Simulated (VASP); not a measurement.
# SiCl₄: excited state by fixed occupations

SiCl₄, molecule in box, 5 atoms in the cell. PBE, excited states by fixed occupations; PAW potentials Cl, Si (PBE set).

Electron moved: highest filled to lowest empty level; Vacuum (Å): 12.

## Input

INCAR.step1:
```
PREC = Accurate
ENCUT = 650
EDIFF = 1E-6
NELM = 200
ALGO = Normal
ISMEAR = 0
SIGMA = 0.01
LREAL = False
LASPH = True
LMAXMIX = 4
LORBIT = 11
LWAVE = True
LCHARG = False
GGA = PE
ISYM = 0
ISPIN = 2
MAGMOM = 5*0
NBANDS = 24
NUPDOWN = 0
```

INCAR.step2:
```
PREC = Accurate
ENCUT = 650
EDIFF = 1E-6
NELM = 300
ALGO = Damped
ISMEAR = -2
SIGMA = 0.01
LREAL = False
LASPH = True
LMAXMIX = 4
LORBIT = 11
LWAVE = False
LCHARG = False
GGA = PE
ISYM = 0
ISPIN = 2
MAGMOM = 5*0
NBANDS = 24
ISTART = 1
TIME = 0.4
LDIAG = False
FERWE = 16*1 8*0
FERDO = 15*1 1*0 1*1 7*0
```

INCAR.step3, as INCAR.step2 but for:
```
- FERWE = 16*1 8*0
- FERDO = 15*1 1*0 1*1 7*0
+ FERWE = 17*1 7*0
+ FERDO = 15*1 9*0
```

KPOINTS:
```
k-points
0
Gamma
  1 1 1
```

POSCAR:
```
SiCl4
1.0
   14.8670000000      0.0000000000      0.0000000000
    0.0000000000     15.3770000000      0.0000000000
    0.0000000000      0.0000000000     15.8380000000
Cl Si
4 1
Direct
    0.4203463900      0.4713636400      0.6022325500
    0.5964351800      0.3999401700      0.4958960500
    0.4035648200      0.4330409100      0.3977674500
    0.5227106100      0.6000598300      0.4658677600
    0.4857642500      0.4761043900      0.4904409500
```

Commands (each step's output is kept before the next begins):
```
cat potpaw_PBE.64/Cl/POTCAR potpaw_PBE.64/Si/POTCAR > POTCAR
cp INCAR.step1 INCAR
mpirun -np 4 vasp_gam > vasp.out
cp WAVECAR WAVECAR.0
cp INCAR.step2 INCAR
mpirun -np 4 vasp_gam > vasp.out
cp WAVECAR.0 WAVECAR
cp INCAR.step3 INCAR
mpirun -np 4 vasp_gam > vasp.out
```

## Result

- Vertical excitation (eV): 6.46
- Triplet (eV): 6.37
- Singlet after spin purification (eV): 6.54

Limits: The excited determinant mixes singlet and triplet.

VASP 6.6.1 took 632 s on 4 cores (Intel Xeon Platinum 8488C (Sapphire Rapids)), a shared host.
